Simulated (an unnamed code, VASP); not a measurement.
# Cross-check of Mo2N between VASP and the unnamed code, part 2 of 2

Wanted: the spread between two codes on one cell, functional and k mesh. The cell is taken from a series of runs on this material, whose earlier steps may have relaxed, scaled, displaced or heated it; both programs get it as it stands.

VASP 6.6.1 and the unnamed code.

So far: The structure; VASP: zone-centre phonons, PBE.

## (3) the unnamed code: zone-centre phonons, PBE

Level of this step: the unnamed code beside VASP: Kohn-Sham DFT, plane waves, PBE (unnamed code).

The unnamed code runs on its PAW soft_1 files.

The same cell, functional, mesh and smearing now go to the unnamed code, which takes its cutoff from its data sets.

File input.yaml:

```yaml
crystal:
  lattice:
    - [2.8011454422, 0.0, 0.0]
    - [-1.4005727211, 2.3773458504, 0.0]
    - [0.0, 0.0, 28.6]
  atoms:
    - { symbol: "N", position: [0.0, 0.0, 0.3496503497] }
    - { symbol: Mo, position: [0.3359409353, 0.6718818706, 0.3991721001] }
    - { symbol: Mo, position: [0.6640590647, 0.3281181294, 0.3001285993] }
  periodic: [true, true, false]
kpoints:
  mp_grid: { grid: [18, 18, 1] }
hamiltonian:
  xc: pbe
  pseudopotentials: { kind: paw, paw: { folder: soft_1 } }
scf:
  occupations: { method: methfessel_paxton, width: 0.2 }
output:
  eigenvalues: true
phonons:
  method: dfpt
```

On the command line:

```console
> dft run input.yaml --threads 4 --pin off --max-ram 16384MiB --backend cpu --events-out ev --progress --plain --runs-dir out
```

Numbers of over 12 decimals in the logs are rounded to 6 here.

Log:

```text
Warning: crystal.symmetry: narrowed to the stabiliser of the run's FFT grids — unitary ops 4 → 2. A phonons.method: dfpt run fills in the rows of the dynamical matrix that it does not solve by its symmetry operations, which is exact only for operations that map its FFT grids onto themselves: filled in by any other, the frequencies could depend on the order in which like atoms are typed, or, by more than the grids' own error, on where the crystal sits among the grids' points. Excluded: 2 operations. The run can therefore solve more perturbations, solve them on more k-points, or both, and cost more. [rest of the remark cut]
Engine: dft, aarch64-unknown-linux-gnu
Pseudopotentials: kind: paw
Pseudopotential: N, paw, valence charge 5, recommended cutoff 420 eV (normal), soft_1/N.paw
Pseudopotential: Mo, paw, valence charge 14, recommended cutoff 420 eV (normal), soft_1/Mo.paw
Functional definition: PBE
  parameter kappa = 0.804
  parameter beta = 0.066725
  exchange = pbe_x(kappa = kappa, mu = beta*pi^2/3)
  correlation = pbe_c(beta = beta)
Crystal: 3 atoms, lattice volume = 190.456 Å³
Basis set: ecut = 420 eV, 3757 PW (Γ), exchange–correlation on 40×40×384 points (8 copies of the dense FFT grid, shifted against one another)
Bands: 21, of which v1, the nominal top of the filled ones, is band 17 counted from 1 (16 counted from 0)
Symmetry: 4 space group operations
k-points: 91 of 324 (irreducible under 2 space group operations, time reversal used)
Non-local potential: N, projectors of the file, l = 0: 2, l = 1: 2, l = 2: 1
Non-local potential: Mo, projectors of the file, l = 0: 3, l = 1: 2, l = 2: 2, l = 3: 1
PAW form: soft (Blöchl's): semilocal exchange-correlation on the pseudo side does not see the compensation charge
PAW one-centre angular grid: N, 110 points (default); XC on 64 Gauss nodes
PAW one-centre angular grid: Mo, 590 points (default); XC on 64 Gauss nodes
Initial density: superposition of atomic densities (neutral atoms: chi_scale 0, normalization atom)
Initial wavefunctions: pseudopotential atomic-orbital guess
Functional: x = pbe(κ = 0.804, μ = 0.219515), c = pbe(β = 0.066725)
SCF iter   1: F=—  HF=-10297.522206 eV  |F-HF|=—  |Δ(HF+E_count)|=         —  Δρ=7.77e-2  dr2=1.57e1  ethr=3.10e-3  ⟨swp⟩=11.5  Hψ=15510  notcnv=0
preconditioner: auto → LDOS  [metal: Δε(μ)=0.028 eV  Ē_g=8.038 eV  σ=0.200 eV  W_gap=0.12  n_scr=18 (ndim 8)  ℏωp=11.1 eV  f_vac=0.732  D(μ)=2.48/eV (n_scr^D=12)  β→1.0]
SCF iter   2: F=—  HF=-10294.418402 eV  |F-HF|=—  |Δ(HF+E_count)|=    3.10e0  S|Δr|=    0.00e0  Δρ=4.03e-2  dr2=2.56e0  ethr=3.10e-3  ⟨swp⟩=11.6  Hψ=24953  notcnv=0
automatic band count: the SCF goes on with 25 bands, as 21 were too few: they end inside the smearing window of the response
SCF iter   3: F=—  HF=-10293.913380 eV  |F-HF|=—  |Δ(HF+E_count)|=   5.05e-1  S|Δr|=    0.00e0  Δρ=8.42e-3  dr2=1.54e-1  ethr=3.10e-3  ⟨swp⟩=3.7  Hψ=6647  notcnv=0  defer=144
SCF iter   4: F=—  HF=-10293.882728 eV  |F-HF|=—  |Δ(HF+E_count)|=   3.07e-2  S|Δr|=    0.00e0  Δρ=1.51e-3  dr2=8.97e-3  ethr=4.68e-4  ⟨swp⟩=3.8  Hψ=5118  notcnv=0  defer=144
SCF iter   5: F=—  HF=-10293.882448 eV  |F-HF|=—  |Δ(HF+E_count)|=   2.80e-4  S|Δr|=    0.00e0  Δρ=5.32e-4  dr2=8.00e-4  ethr=2.72e-5  ⟨swp⟩=3.7  Hψ=4718  notcnv=0  defer=144
SCF iter   6: F=—  HF=-10293.882498 eV  |F-HF|=—  |Δ(HF+E_count)|=   4.98e-5  S|Δr|=    0.00e0  Δρ=1.66e-4  dr2=9.20e-5  ethr=2.42e-6  ⟨swp⟩=4.2  Hψ=5136  notcnv=0  defer=144
SCF iter   7: F=—  HF=-10293.882550 eV  |F-HF|=—  |Δ(HF+E_count)|=   5.21e-5  S|Δr|=    0.00e0  Δρ=4.78e-5  dr2=1.39e-5  ethr=2.79e-7  ⟨swp⟩=3.5  Hψ=4122  notcnv=0  defer=144
SCF iter   8: F=—  HF=-10293.882549 eV  |F-HF|=—  |Δ(HF+E_count)|=   9.73e-7  S|Δr|=    0.00e0  Δρ=1.16e-5  dr2=1.01e-6  ethr=4.22e-8  ⟨swp⟩=3.1  Hψ=3566  notcnv=0  defer=144
SCF iter   9: F=—  HF=-10293.882704 eV  |F-HF|=—  |Δ(HF+E_count)|=   1.54e-4  S|Δr|=    0.00e0  Δρ=3.70e-6  dr2=2.43e-8  ethr=3.07e-9  ⟨swp⟩=3.7  Hψ=4618  notcnv=0  defer=144
SCF iter  10: F=—  HF=-10293.882704 eV  |F-HF|=—  |Δ(HF+E_count)|=   1.42e-8  S|Δr|=    0.00e0  Δρ=8.43e-7  dr2=1.11e-9  ethr=7.36e-11  ⟨swp⟩=3.9  Hψ=5027  notcnv=0  defer=144
SCF iter  11: F=—  HF=-10293.882704 eV  |F-HF|=—  |Δ(HF+E_count)|=   4.58e-9  S|Δr|=    0.00e0  Δρ=2.30e-7  dr2=7.27e-11  ethr=3.35e-12  ⟨swp⟩=4.1  Hψ=5181  notcnv=0  defer=144
SCF iter  12: F=-10293.882704 eV  HF=-10293.882704 eV  |F-HF|=1.27e-11  |Δ(HF+E_count)|=  7.91e-10  S|Δr|=    0.00e0  Δρ=3.35e-8  dr2=1.50e-12  ethr=1.00e-12  ⟨swp⟩=24.9  Hψ=21692  notcnv=0
SCF 1 converged in 12 iterations: F = -10293.882704 eV  dr2 = 1.50e-12
  greatest PAW one-centre occupation: 0.999 electrons in one spin orbital (limit 2), on the Mo atom at site 2 (counted from 0), in its partial waves of l = 0
DFPT response loops at Γ: preconditioner auto → none (partly filled bands, converged f_vac=0.737); β = 0.50; Broyden in place of MSR1
SCF converged after 12 iterations
Stability not checked: this state was not tested for a lower state beside it, because cold or Methfessel-Paxton smearing, or corrected tetrahedra, fill the levels in a way that the test cannot read (fill_not_monotonic; see scf.lower_state_search)
Free energy (F): -10293.882704 eV
Harris-Foulkes:  -10293.882704 eV  (|F-HF|=1.27e-11)
Internal energy: -10293.882269 eV  (E = F + TS)
E sigma→0 (E₀):  -10293.882595 eV
Entropy (-TS):   -0.000435 eV (-0.145 meV/atom)
Fermi energy:    -5.087051 eV
--- Per-component energies (eV) ---
  E_band       = -926.784509
  E_kinetic    = 971.984383
  E_local      = -83980.987032  (includes V_loc(G=0)·N_el)
  E_nonlocal   = 333.177170
  E_hartree    = 41300.167740
  E_xc         = -409.640798
  E_vxc        = -511.788373  (∫ρ·V_xc dr)
  E_paw        = -6551.715207  (= ΣΔE_a)
  E_vpaw       = -339.507066  (= ΣTr[D̂ρ^β])
  E_aug_tail   = 0.000986  (compensation charges beyond the density's cutoff)
  E_ewald      = 38043.130488
  E_smearing   = -0.000435  (= −TS)
  E_closure    = 0.000000  (closes the sum)
  Σ components = -10293.882704   (vs F -10293.882704, Δ=0.00e0)
--- Band table (eV; the first three rows and the last of 91) ---
  k-point 0: bands = [... 13 lower, -6.4687, -6.0986, -6.0750, -6.0523, -5.6269, -4.8240, -4.4806, -4.0480, ... 4 higher]
  k-point 1: bands = [... 13 lower, -6.4546, -6.3593, -6.0440, -6.0035, -5.6045, -4.8759, -4.5804, -3.9716, ... 4 higher]
  k-point 2: bands = [... 13 lower, -6.9731, -6.2443, -6.0359, -5.9452, -5.5012, -4.9208, -4.6765, -3.8428, ... 4 higher]
  k-point 90: bands = [... 13 lower, -6.9111, -6.5929, -6.2914, -5.0743, -3.8768, -3.4582, -2.3240, -2.2910, ... 4 higher]
  ° read free of the cell's end (the report's vacuum.weakly_bound_levels)
--- Phonons (Γ-DFPT): 9 representative perturbations + reference, on 91 of 324 k-points (Σ response iterations 48) ---
  ASR residual: 3.881e-5 → 0.000e0 eV/Å²; symmetrization residual: 1.454e-5 eV/Å²
  The last average, over the group as it would stand without the narrowing to the FFT grids, took up to 1.369e-6 eV/Å² of the zone centre's force constants
  ASR residual per site (eV/Å²): 3.88e-5 3.52e-5 3.37e-5
  Γ frequencies (cm⁻¹): 0.00 0.00 0.00 119.55 124.44 192.31 284.27 296.49 577.75
  non-analytic LO–TO correction: not included (Born effective charges unavailable; polar crystals: no LO–TO splitting at Γ)
```

Elapsed: 2.1 min, on 4 threads of Arm Neoverse V1, shared host; peak memory 1.3 GiB.

Reading the cycles: dr2 is the Hartree energy of the density residual (eV), the measure of convergence; HF is the Harris–Foulkes estimate of the energy, which meets the free energy F at convergence.

## (4) Side by side

Known differences besides the potentials themselves: the unnamed code cuts the interaction across the vacuum, VASP repeats the sheet without a dipole correction; the cutoff is 420 eV in the unnamed code and 600 eV in VASP. Total energies have different zeros and are not compared.

Compared:

```csv
quantity,unnamed code,VASP,difference
optical mode 1 (cm⁻¹),119.5,119.7,-0.10 %
optical mode 2 (cm⁻¹),124.4,125.0,-0.44 %
optical mode 3 (cm⁻¹),192.3,192.8,-0.28 %
optical mode 4 (cm⁻¹),284.3,286.1,-0.63 %
optical mode 5 (cm⁻¹),296.5,297.6,-0.36 %
optical mode 6 (cm⁻¹),577.8,579.4,-0.29 %
```

Modes are paired by rising frequency, not by their patterns, so a pair may set unlike modes beside each other; they are those without the splitting of longitudinal modes. Where the cell holds vacuum, a pressure given here is an average over it and none of the material.

## (5) What came out

```yaml
r_m_s_difference_of_the_optical_zone_centre_modes_each_program_s_sorted_by_frequency_zone_centre_phonons_pbe: 1.1 cm⁻¹
difference_in_optical_mode_4_zone_centre_phonons_pbe: -0.6 %
```

What this shows: The r.m.s. difference of the optical zone-centre modes, each program's sorted by frequency is 1.1 cm⁻¹ (zone-centre phonons, PBE). Among the rows given in per cent, the largest difference of the zone-centre phonons, PBE pair is in optical mode 4, -0.6 %. Such differences can come from data sets, numerical settings and the points named under the comparisons, not from the functional's error against experiment.

[Lines on the potential files, build, host, timing and source positions are cut from VASP's logs without a mark.]

[Logs are printed without paths, hosts, clocks, repeated set-up lines and the standing remarks that a program may print on its own settings, such as how far it seeks lower states.]

[Hosts, paths, dates, database ids (printed as entryN), source tags and the programs' standing remarks are cut or masked in the printed files.]

[VASP runs that did not converge can be left out without a line of their own.]
